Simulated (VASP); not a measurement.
Write the native input for VASP 6.6.1 that does the following.

* Task: single point
* Functional: rev-vdW-DF2
* Potentials or basis: VASP PAW PBE potentials, release 64 (F, S)
* Cutoff: 400 eV
* k mesh: 1 × 1 × 1
* Occupations: gaussian, width 0.01 eV
* Spin: no spin polarisation
* Further INCAR settings: ALGO = Fast; EDIFF = 1e-06; ISYM = 0

The structure of F6S lies in POSCAR:

```
SF6                                     
1.0
   13.2304057761      0.0000000000      0.0000000000
    0.0000000000     13.7304057761      0.0000000000
    0.0000000000      0.0000000000     14.2304057761
  F               S             
     6     1
Selective dynamics
Direct
     0.5986917385000012    0.5417875059999986    0.4478841147000026   F   F   F
     0.5397732825428411    0.5493559446158053    0.5962780609213105   T   T   T
     0.4009725837902809    0.4653644333671352    0.5523045154421894   T   T   T
     0.5562149079940387    0.4038475087814920    0.5240383830197857   T   T   T
     0.4437569485645039    0.6034261446611194    0.4759756138691848   T   T   T
     0.4601967753697935    0.4579146206560613    0.4037369177452704   T   T   T
     0.4998829196575863    0.5035959788536999    0.5000624241676332   T   T   T
```

The input as run:

INCAR

```
SYSTEM = SF6
AGGAC = 0.0
ALGO = Fast
EDIFF = 1E-6
ENCUT = 400
GGA = MK
ISIF = 2
ISMEAR = 0
ISYM = 0
LASPH = .TRUE.
LCHARG = .FALSE.
LREAL = .FALSE.
LUSE_VDW = .TRUE.
LWAVE = .FALSE.
NELM = 100
PARAM1 = 0.1234
PARAM2 = 0.711357
PREC = Accurate
SIGMA = 0.01
ZAB_VDW = -1.8867
```

KPOINTS

```
k-points
0
G
  1 1 1
  0 0 0
```

Potentials or basis: VASP PAW PBE potentials, release 64 (F, S).

Run with:

```bash
$ cat potpaw_PBE.64/F/POTCAR potpaw_PBE.64/S/POTCAR > POTCAR
$ mpirun -np 4 vasp_gam > vasp.out
```

Results of the run:

| Property | Result |
| --- | --- |
| Largest force | 0.094 eV/Å |
| Gap between the frontier levels | 6.53 eV |

Caveat: the PAW data sets were made with another functional, which shifts forces and pressure a little.

Wall time 8.3 min on 4 MPI ranks on Intel(R) Xeon(R) Platinum 8259CL CPU @ 2.50GHz (Skylake/Cascade Lake) (shared host), peak memory 1.4 GiB a rank.
